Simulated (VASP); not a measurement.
OSZICAR of a VASP run on Li:

### OSZICAR
```
       N       E                     dE             d eps       ncg     rms           ort
SDA:   1    -0.300350669831E+00   -0.30035E+00    0.00000E+00     6   0.237E-06   0.000E+00
SDA:   2    -0.300350719539E+00   -0.49708E-07   -0.42170E-07     6   0.702E-06  -0.341E-06
   1 F= -.30116699E+00 E0= -.30116699E+00  d E =-.253974E-34  mag=     1.0000
```

Task: Which electronic solver shows in the log?

Result: It is steepest descent (the opening step of the all-band solvers). The INCAR had ALGO = All.

Task: How was spin treated?

Result: Collinear spin (ISPIN = 2): the summary line carries one mag value, 1.00 μB in the cell.

Task: Can the final energy be trusted as converged?

Result: The calculation finished and met its thresholds. It stopped with EDIFF = 1E-6, NELM = 200 (PBE GGA with D3 dispersion (Becke-Johnson damping), plane waves, VASP's PBE PAW potentials (set 64)).

The cell is a free atom in a box. The total moment is imposed (NUPDOWN = 1): one unpaired 2s electron, as in lithium's doublet ground state.
